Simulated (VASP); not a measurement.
# MgSe (Fm-3m) in VASP: single point with PBE

Aim: the single point of MgSe with PBE.

Everything below comes from runs of VASP 6.6.1. Logs are shortened: lines on timing, memory, paths and dates and some standing lists are left out, and cuts for length are marked.

## Step 1: The structure

It takes space group Fm-3m (No. 225, cubic). Conventional cell: a = 5.345 Å, b = 5.345 Å, c = 5.345 Å, α = 90.00°, β = 90.00°, γ = 90.00°. Mg (site symmetry m-3m) is surrounded by 6 Se at 2.67 Å. Around Se (site symmetry m-3m) lie 6 Mg at 2.67 Å.

The cell was built by a generator and needn't be a form met in nature.

## Step 2: Single point, PBE

The input, INCAR:

```
  PREC = Accurate
  ENCUT = 520
  EDIFF = 1E-6
  ISMEAR = 0
  SIGMA = 0.01
  LREAL = F
  LASPH = T
  NELM = 100
  ALGO = Normal
  ISIF = 2
  LWAVE = F
  LCHARG = F
  GGA = PE
  NBANDS = 16
```

The input, KPOINTS:

```
regular mesh
0
Gamma
  6 6 6
```

The input, POSCAR:

```
MgSe
1.0
    3.7794857454      0.0000000000      0.0000000000
    0.0000000000      3.7794857454      0.0000000000
    0.0000000000      0.0000000000      5.3450000000
Mg Se
2 2
Direct
    0.0000000000      0.0000000000      0.0000000000
    0.5000000000      0.5000000000      0.5000000000
    0.5000000000      0.5000000000      0.0000000000
    0.0000000000      0.0000000000      0.5000000000
```

Potentials or basis: VASP PAW PBE potentials, release 64 (Mg, Se).

Command:

```console
cat potpaw_PBE.64/Mg/POTCAR potpaw_PBE.64/Se/POTCAR > POTCAR
mpirun -np 1 vasp_std > vasp.out
```

OUTCAR:

```text
PREC = Accurate
   ENCUT = 520
   EDIFF = 1E-6
   ISMEAR = 0
   LREAL = F
   LASPH = T
   NELM = 100
   ISIF = 2
   GGA = PE

 ion  position               nearest neighbor table
   1  0.000  0.000  0.000-   3 2.67   3 2.67   3 2.67   3 2.67   4 2.67   4 2.67
   2  0.500  0.500  0.500-   4 2.67   4 2.67   4 2.67   4 2.67   3 2.67   3 2.67
   3  0.500  0.500  0.000-   1 2.67   1 2.67   1 2.67   1 2.67   2 2.67   2 2.67
   4  0.000  0.000  0.500-   2 2.67   2 2.67   2 2.67   2 2.67   1 2.67   1 2.67

  LATTYP: Found a simple tetragonal cell.
 ALAT       =     3.7794857454
 C/A-ratio  =     1.4142135624

  Lattice vectors:

 A1 = (   3.7794857454,   0.0000000000,   0.0000000000)
 A2 = (   0.0000000000,   3.7794857454,   0.0000000000)
 A3 = (   0.0000000000,   0.0000000000,   5.3450000000)

Analysis of symmetry for initial positions (statically):
=====================================================================
 Subroutine PRICEL returns following result:

  LATTYP: Found a face centered cubic cell.
 ALAT       =     5.3450000000

  Lattice vectors:

 A1 = (  -1.8897428727,  -1.8897428727,  -2.6725000000)
 A2 = (   1.8897428727,  -1.8897428727,  -2.6725000000)
 A3 = (   0.0000000000,  -3.7794857454,   0.0000000000)

   2 primitive cells build up your supercell.

 Routine SETGRP: Setting up the symmetry group for a
 simple tetragonal supercell.

 Subroutine GETGRP returns: Found 16 space group operations
 (whereof 16 operations were pure point group operations)
 out of a pool of 16 trial point group operations.

The static configuration has the point symmetry D_4h.

Analysis of symmetry for dynamics (positions and initial velocities):
=====================================================================
 Subroutine PRICEL returns following result:

  LATTYP: Found a face centered cubic cell.
 ALAT       =     5.3450000000

  Lattice vectors:

 A1 = (  -1.8897428727,  -1.8897428727,  -2.6725000000)
 A2 = (   1.8897428727,  -1.8897428727,  -2.6725000000)
 A3 = (   0.0000000000,  -3.7794857454,   0.0000000000)

   2 primitive cells build up your supercell.

[... 97 lines left out ...]
 SYSTEM =  unknown system
   PREC   = accura    normal or accurate (medium, high low for compatibility)
   ISTART =      0    job   : 0-new  1-cont  2-samecut
   ICHARG =      2    charge: 1-file 2-atom 10-const
   ISPIN  =      1    spin polarized calculation?
   LNONCOLLINEAR =      F non collinear calculations
   LSORBIT =      F    spin-orbit coupling
   LASPH  =      T    aspherical Exc in radial PAW
   ENCUT  =  520.0 eV  38.22 Ry    6.18 a.u.   7.03  7.03  9.94*2*pi/ulx,y,z
   NELM   =    100;   NELMIN=  2; NELMDL= -5     # of ELM steps
   EDIFF  = 0.1E-05   stopping-criterion for ELM
   LREAL  =      F    real-space projection
   EDIFFG = 0.1E-04   stopping-criterion for IOM
   NSW    =      0    number of steps for IOM
   IBRION =     -1    ionic relax: 0-MD 1-quasi-New 2-CG
   NFREE  =      0    steps in history (QN), initial steepest desc. (CG)
   ISIF   =      2    stress and relaxation
   ISYM   =      2    0-nonsym 1-usesym 2-fastsym
   POTIM  = 0.5000    time-step for ionic-motion
   TEBEG  =    0.0;   TEEND  =   0.0 temperature during run
   PSTRESS=    0.0 pullay stress
   NELECT =      16.0000    total number of electrons
   NUPDOWN=      -1.0000    fix difference up-down
   EMIN   =  10.00;   EMAX   =-10.00  energy-range for DOS
   EFERMI =   0.00;   METHOD = LEGACY
   ISMEAR =     0;   SIGMA  =   0.01  broadening in eV -4-tet -1-fermi 0-gaus
   EFERMI_NEDOS =   21; number of points for ismear=-14 and -15
   IALGO  =     38    algorithm
   IMIX   =      4    mixing-type and parameters
     AMIX     =   0.40;   BMIX     =  1.00
     AMIX_MAG =   1.60;   BMIX_MAG =  1.00
  volume/ion in A,a.u.               =      19.09       128.81
  Fermi-wavevector in a.u.,A,eV,Ry     =   0.972397  1.837565 12.865079  0.945557
  Thomas-Fermi vector in A             =   2.102693
   LORBIT       =      0    0 simple, 1 ext, 2 COOP (PROOUT), +10 PAW based schemes
   GGA     = PE    functional components
   LHFCALC =     F    Hartree Fock is set to
   AEXX    =    0.0000 exact exchange contribution
   IVDW    =     0    specifies the selected vdW correction
   LEPSILON=     F    determine dielectric tensor
   LRPA    =     F    only Hartree local field effects (RPA)
 non-spin polarized calculation
 Gauss-broadening in eV      SIGMA  =   0.01
  energy-cutoff  :      520.00
  volume of cell :       76.35
 maximum number of plane-waves:      2112
   NGX = 15   NGY = 15   NGZ = 19

 number of electron      16.0000000 magnetization

 Free energy of the ion-electron system (eV)
  ---------------------------------------------------
  ext. energy  EPLUGINS =         0.00000000
  ---------------------------------------------------
  free energy    TOTEN  =       -14.84595859 eV

  energy without entropy =      -14.84595859  energy(sigma->0) =      -14.84595859

 E-fermi :   3.7885     XC(G=0):  -9.7302

 val. band max:        3.7456232973   @ k =   0.0000   0.0000   0.0000
 cond. band min:       5.6448294975   @ k =   0.5000   0.5000   0.0000
 fundamental gap:      1.8992062002
 Fermi energy:         3.7884638152

 k-point     1 :       0.0000    0.0000    0.0000
  band No.  band energies     occupation
      1      -9.5427      2.00000
      2      -7.9049      2.00000
      3      -0.8538      2.00000
      4       1.8080      2.00000
      5       1.8080      2.00000
      6       3.7453      2.00000
[... 433 lines left out ...]
      3      -1.3401      2.00000
      4      -1.3401      2.00000
      5       2.6335      2.00000
      6       2.6335      2.00000
[... 8 lines left out ...]
     15      13.4957      0.00000
     16      13.4957      0.00000

 [... further k-points ...]
[... 5 lines left out ...]
  --------------------------------------------------------------------------------------
  -------------------------------------------------------------------------------------
  Total        3.1028375      3.1028375      3.0656267      0.0000000     -0.0000000     -0.0000000
  in kB       65.1113167     65.1113167     64.3304683      0.0000000     -0.0000000     -0.0000000
  external PRESSURE =      64.8510339 kB  Pullay stress =       0.0000000 kB

 VOLUME and BASIS-vectors are now :
 -----------------------------------------------------------------------------
  energy-cutoff  :      520.00
  volume of cell :       76.35
      direct lattice vectors                 reciprocal lattice vectors
     3.779485745  0.000000000  0.000000000     0.264586261  0.000000000  0.000000000
     0.000000000  3.779485745  0.000000000     0.000000000  0.264586261  0.000000000
     0.000000000  0.000000000  5.345000000     0.000000000  0.000000000  0.187090739

 POSITION                                       TOTAL-FORCE (eV/Angst)
 -----------------------------------------------------------------------------------
      0.00000      0.00000      0.00000        -0.000000     -0.000000     -0.000000
      1.88974      1.88974      2.67250        -0.000000     -0.000000      0.000000
      1.88974      1.88974      0.00000         0.000000      0.000000     -0.000000
      0.00000      0.00000      2.67250        -0.000000     -0.000000     -0.000000
 -----------------------------------------------------------------------------------
    total drift:                               -0.000000      0.000000     -0.000000

  FREE ENERGIE OF THE ION-ELECTRON SYSTEM (eV)
  ---------------------------------------------------
  free  energy   TOTEN  =       -14.8459585881 eV

  energy  without entropy=      -14.8459585881  energy(sigma->0) =      -14.84595859
```

stdout:

```text
POSCAR found type information on POSCAR MgSe
 POSCAR found :  2 types and       4 ions
 scaLAPACK will be used
 LDA part: xc-table for (Slater+PW92), standard interpolation
 POSCAR, INCAR and KPOINTS ok, starting setup
 FFT: planning ... GRIDC
 FFT: planning ... GRID_SOFT
 FFT: planning ... GRID
 WAVECAR not read
 entering main loop
```

Wall time 20 s (1 thread of Intel Xeon 6975P-C (Granite Rapids), shared host); peak memory 0.19 GiB.

Results:

```yaml
Free_energy: -14.8460 eV
Pressure: 6.5 GPa
Band_gap_on_the_k_mesh: 1.90 eV
```

Caveat: the run breaks the cell's symmetry a little.
